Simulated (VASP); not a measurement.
# Mn3B4 (R-3m) in VASP: relaxation of cell and atoms with PBE

Aim: the relaxation of cell and atoms of Mn3B4 with PBE.

Program: VASP 6.6.1. These are calculated values, not measurements. Logs are shortened: lines on timing, memory, paths and dates and some standing lists are left out, and cuts for length are marked.

## (1) The structure

It takes space group R-3m (No. 166, trigonal). Conventional cell: a = 2.964 Å, b = 2.964 Å, c = 22.854 Å, α = 90.00°, β = 90.00°, γ = 120.00°. Around Mn (site symmetry 3m) lie 6 B at 2.13 to 2.14 Å. Mn (site symmetry -3m) is surrounded by 12 B at 2.27 to 2.28 Å. B (site symmetry 3m) is surrounded by 3 B at 1.71 Å. B (site symmetry 3m) has 3 B at 1.71 Å as nearest neighbours.

The cell was built by a generator and needn't be a form met in nature.

## (2) Relaxation of cell and atoms, PBE, collinear spin, ferromagnetic start

File INCAR:

```
PREC = Accurate
ENCUT = 520
EDIFF = 1E-6
ISMEAR = 0
SIGMA = 0.1
LREAL = False
LASPH = True
NELM = 120
ALGO = Normal
ISIF = 3
LWAVE = False
LCHARG = False
ISPIN = 2
MAGMOM = 4 4 4 0 0 0 0
LORBIT = 11
LMAXMIX = 4
GGA = PE
IBRION = 2
NSW = 90
EDIFFG = -0.01
KPAR = 8
```

File KPOINTS:

```
regular mesh
0
Gamma
  10 10 10
```

File POSCAR:

```
Mn3B4
1.0
    1.4820218000      0.8556456900      7.6180000100
   -1.4820218000      0.8556456900      7.6180000100
    0.0000000000     -1.7112913700      7.6180000100
Mn B
3 4
Direct
    0.1215140200      0.1215140200      0.1215140200
    0.0000000000      0.0000000000      0.0000000000
    0.8784859800      0.8784859800      0.8784859800
    0.3985333600      0.3985333600      0.3985333600
    0.7324355200      0.7324355200      0.7324355200
    0.6014666400      0.6014666400      0.6014666400
    0.2675644800      0.2675644800      0.2675644800
```

Potentials or basis: VASP PAW PBE potentials, release 64 (Mn_pv, B).

On the command line:

```sh
$ cat potpaw_PBE.64/Mn_pv/POTCAR potpaw_PBE.64/B/POTCAR > POTCAR
$ mpirun -np 8 vasp_std > vasp.out
```

OUTCAR:

```text
PREC = Accurate
   ENCUT = 520
   EDIFF = 1E-6
   ISMEAR = 0
   LREAL = False
   LASPH = True
   NELM = 120
   ISIF = 3
   ISPIN = 2
   LORBIT = 11
   GGA = PE
   IBRION = 2
   NSW = 90
   EDIFFG = -0.01

 ion  position               nearest neighbor table
   1  0.122  0.122  0.122-   5 2.13   5 2.13   5 2.13   4 2.14   4 2.14   4 2.14   3 2.68   3 2.68
                             3 2.68   2 2.78
   2  0.000  0.000  0.000-   6 2.27   6 2.27   4 2.27   4 2.27   6 2.27   4 2.27   5 2.28   7 2.28
                             5 2.28   7 2.28   5 2.28   7 2.28   1 2.78   3 2.78
   3  0.878  0.878  0.878-   7 2.13   7 2.13   7 2.13   6 2.14   6 2.14   6 2.14   1 2.68   1 2.68
                             1 2.68   2 2.78
   4  0.399  0.399  0.399-   5 1.71   5 1.71   5 1.71   1 2.14   1 2.14   1 2.14   2 2.27   2 2.27
                             2 2.27
   5  0.732  0.732  0.732-   4 1.71   4 1.71   4 1.71   1 2.13   1 2.13   1 2.13   2 2.28   2 2.28
                             2 2.28
   6  0.601  0.601  0.601-   7 1.71   7 1.71   7 1.71   3 2.14   3 2.14   3 2.14   2 2.27   2 2.27
                             2 2.27
   7  0.268  0.268  0.268-   6 1.71   6 1.71   6 1.71   3 2.13   3 2.13   3 2.13   2 2.28   2 2.28
                             2 2.28

  LATTYP: Found a trigonal (rhomboedric) cell.
 ALAT       =     7.8078449213
 COS(alpha) =     0.9279428928

  Lattice vectors:

 A1 = (   1.4820218000,   0.8556456900,   7.6180000100)
 A2 = (  -1.4820218000,   0.8556456900,   7.6180000100)
 A3 = (   0.0000000000,  -1.7112913700,   7.6180000100)

Analysis of symmetry for initial positions (statically):
=====================================================================
 Subroutine PRICEL returns:
 Original cell was already a primitive cell.

 Routine SETGRP: Setting up the symmetry group for a
 trigonal (rhombohedral) supercell.

 Subroutine GETGRP returns: Found 12 space group operations
 (whereof 12 operations were pure point group operations)
 out of a pool of 12 trial point group operations.

The static configuration has the point symmetry D_3d.

Analysis of symmetry for dynamics (positions and initial velocities):
=====================================================================
 Subroutine PRICEL returns:
 Original cell was already a primitive cell.

 Routine SETGRP: Setting up the symmetry group for a
 trigonal (rhombohedral) supercell.

 Subroutine GETGRP returns: Found 12 space group operations
 (whereof 12 operations were pure point group operations)
 out of a pool of 12 trial point group operations.

[... 149 lines left out ...]
   GGA     = PE    functional components
   LHFCALC =     F    Hartree Fock is set to
   AEXX    =    0.0000 exact exchange contribution
   IVDW    =     0    specifies the selected vdW correction
   LEPSILON=     F    determine dielectric tensor
   LRPA    =     F    only Hartree local field effects (RPA)
 conjugate gradient relaxation of ions
 spin polarized calculation
 Gauss-broadening in eV      SIGMA  =   0.10
  energy-cutoff  :      520.00
  volume of cell :       57.96
 maximum number of plane-waves:      1604
 NGX is ok and might be reduce to    60
   NGX = 29   NGY = 29   NGZ = 29

--------------------------------------- Ionic step        1  -------------------------------------------

 number of electron      51.0000000 magnetization      12.0000000

 number of electron      51.0000005 magnetization       4.5087106

 Free energy of the ion-electron system (eV)
  ---------------------------------------------------
  ext. energy  EPLUGINS =         0.00000000
  ---------------------------------------------------
  free energy    TOTEN  =       -55.68096423 eV

  energy without entropy =      -55.66415014  energy(sigma->0) =      -55.67255718

------------------------ aborting loop because EDIFF is reached ----------------------------------------

  FORCE on cell =-STRESS in cart. coord.  units (eV):
  Direction    XX          YY          ZZ          XY          YZ          ZX
  --------------------------------------------------------------------------------------
  -------------------------------------------------------------------------------------
  Total        0.1653777      0.1653777     -0.1575482      0.0000000     -0.0000000     -0.0000000
  in kB        4.5713727      4.5713727     -4.3549511      0.0000000     -0.0000000     -0.0000000
  external PRESSURE =       1.5959315 kB  Pullay stress =       0.0000000 kB
[... 151 lines left out ...]
--------------------------------------- Ionic step        5  -------------------------------------------

 number of electron      51.0000003 magnetization       4.4988922

 Free energy of the ion-electron system (eV)
  ---------------------------------------------------
  ext. energy  EPLUGINS =         0.00000000
  ---------------------------------------------------
  free energy    TOTEN  =       -55.68145821 eV

  energy without entropy =      -55.66456121  energy(sigma->0) =      -55.67300971

 E-fermi :   9.5304     XC(G=0): -13.2129

 val. band max:        9.5269131069   @ k =  -0.1000   0.1000   0.1000
 cond. band min:       9.5304717953   @ k =  -0.3000  -0.3000   0.2000
 fundamental gap:      0.0035586884
 Fermi energy:         9.5303548015

 spin component 1

 k-point     1 :       0.0000    0.0000    0.0000
  band No.  band energies     occupation
      1     -39.6482      1.00000
      2     -39.5391      1.00000
      3     -39.5391      1.00000
      4     -39.2157      1.00000
      5     -39.1612      1.00000
      6     -39.1612      1.00000
[... 925 lines left out ...]
     35      14.7200      0.00000
     36      17.0929      0.00000

 [... further k-points ...]

 spin component 2

 k-point     1 :       0.0000    0.0000    0.0000
  band No.  band energies     occupation
      1     -37.7828      1.00000
      2     -37.6986      1.00000
      3     -37.5681      1.00000
      4     -37.5681      1.00000
      5     -37.5318      1.00000
      6     -37.4902      1.00000
[... 961 lines left out ...]
  FREE ENERGIE OF THE ION-ELECTRON SYSTEM (eV)
  ---------------------------------------------------
  free  energy   TOTEN  =       -55.6814582143 eV

  energy  without entropy=      -55.6645612111  energy(sigma->0) =      -55.67300971

 reached required accuracy - stopping structural energy minimisation

 total charge

# of ion       s       p       d       tot
------------------------------------------
    1        0.319   6.352   5.238  11.909
    2        0.283   6.357   5.301  11.941
    3        0.319   6.352   5.238  11.909
    4        0.697   1.358   0.000   2.055
    5        0.695   1.363   0.000   2.057
    6        0.697   1.358   0.000   2.055
    7        0.695   1.363   0.000   2.057
--------------------------------------------------
tot          3.704  24.503  15.778  43.984

 magnetization (x)

# of ion       s       p       d       tot
------------------------------------------
    1        0.003  -0.005   1.495   1.493
    2        0.008   0.009   1.779   1.796
    3        0.003  -0.005   1.495   1.493
    4       -0.011  -0.040   0.000  -0.051
    5       -0.012  -0.044   0.000  -0.056
    6       -0.011  -0.040   0.000  -0.051
    7       -0.012  -0.044   0.000  -0.056
--------------------------------------------------
tot         -0.031  -0.170   4.769   4.568
```

OSZICAR:

```text
N       E                     dE             d eps       ncg     rms          rms(c)
DAV:   1     0.579354822856E+03    0.57935E+03   -0.27672E+04 17344   0.175E+03
DAV:   2    -0.222562384517E+02   -0.60161E+03   -0.57228E+03 16740   0.509E+02
[... 46 lines left out ...]
DAV:   1    -0.556822807202E+02   -0.93146E-03   -0.38689E-02 20884   0.352E+00    0.368E-01
DAV:   2    -0.556821150377E+02    0.16568E-03   -0.14425E-02 17688   0.120E+00    0.240E-01
DAV:   3    -0.556815471058E+02    0.56793E-03   -0.24685E-03 17648   0.539E-01    0.112E-01
DAV:   4    -0.556816820262E+02   -0.13492E-03   -0.85256E-04 20480   0.325E-01    0.191E-01
DAV:   5    -0.556814668305E+02    0.21520E-03   -0.49282E-04 20404   0.254E-01    0.384E-02
DAV:   6    -0.556814589799E+02    0.78506E-05   -0.49199E-05 17880   0.577E-02    0.111E-02
DAV:   7    -0.556814582143E+02    0.76564E-06   -0.62030E-06 16420   0.222E-02
   5 F= -.55681458E+02 E0= -.55673010E+02  d E =-.665696E-04  mag=     4.4990
```

CONTCAR:

```text
Mn3B4
   1.00000000000000
     1.4842522977618560    0.8569334684874006    7.6006719694501115
    -1.4842522977618560    0.8569334684874006    7.6006719694501115
     0.0000000000000000   -1.7138669269824982    7.6006719694526677
  Mn              B
     3     4
Direct
     0.1213727465936954    0.1213727465936954    0.1213727465936950
     0.0000000000000000    0.0000000000000000    0.0000000000000000
     0.8786272534063045    0.8786272534063045    0.8786272534063050
     0.3985607727587783    0.3985607727587783    0.3985607727587784
     0.7324322990482818    0.7324322990482818    0.7324322990482818
     0.6014392272412217    0.6014392272412217    0.6014392272412216
     0.2675677009517183    0.2675677009517183    0.2675677009517183

  0.00000000E+00  0.00000000E+00  0.00000000E+00
  0.00000000E+00  0.00000000E+00  0.00000000E+00
  0.00000000E+00  0.00000000E+00  0.00000000E+00
  0.00000000E+00  0.00000000E+00  0.00000000E+00
  0.00000000E+00  0.00000000E+00  0.00000000E+00
  0.00000000E+00  0.00000000E+00  0.00000000E+00
  0.00000000E+00  0.00000000E+00  0.00000000E+00
```

Wall time 14 min (8 MPI ranks of AMD EPYC 9R45 (Zen 5), shared host); peak memory 0.91 GiB.

Results:

```
Free energy                                           : -55.6815 eV
Relaxed volume                                        : 8.29 Å³/atom
Relaxed cell                                          : a = 7.792 Å, b = 7.792 Å, c = 7.792 Å, α = 21.96°, β = 21.96°, γ = 21.96°
Space group after relaxing (to 0.05 Å)                : R-3m (No. 166)
Energy gained by relaxing                             : 0.1 meV/atom
Ionic steps                                           : 5
Pressure after relaxing                               : 0.0 GPa
Band gap on the k mesh                                : none (metal or under the smearing width)
Net moment                                            : 4.50 μB per cell
Site moments                                          : Mn +1.49, +1.80; B -0.05, -0.06 μB
Valence electrons inside the program's atomic spheres : Mn 11.91, 11.94; B 2.06
```

Forces on the atoms (eV/Å):
```
Mn   0.000  0.000  0.001
Mn   0.000  0.000  0.000
Mn   0.000  0.000 -0.001
B    0.000  0.000 -0.003
B    0.000  0.000 -0.003
B    0.000  0.000  0.003
B    0.000  0.000  0.003
```

Step by step:
```tsv
step	energy change (eV)	largest force (eV/Å)	pressure (GPa)	volume (Å³)
1	0.0000	0.0358	0.16	57.96
2	-0.0004	0.0216	-0.15	58.03
3	-0.0004	0.0166	-0.37	58.06
4	-0.0004	0.0253	0.24	57.93
5	-0.0005	0.0029	-0.01	58.00
```

Final structure:
```
CELL_PARAMETERS angstrom
1.48425 0.85693 7.60067
-1.48425 0.85693 7.60067
0.00000 -1.71387 7.60067
ATOMIC_POSITIONS crystal
Mn 0.12137 0.12137 0.12137
Mn 0.00000 0.00000 0.00000
Mn 0.87863 0.87863 0.87863
B 0.39856 0.39856 0.39856
B 0.73243 0.73243 0.73243
B 0.60144 0.60144 0.60144
B 0.26757 0.26757 0.26757
```
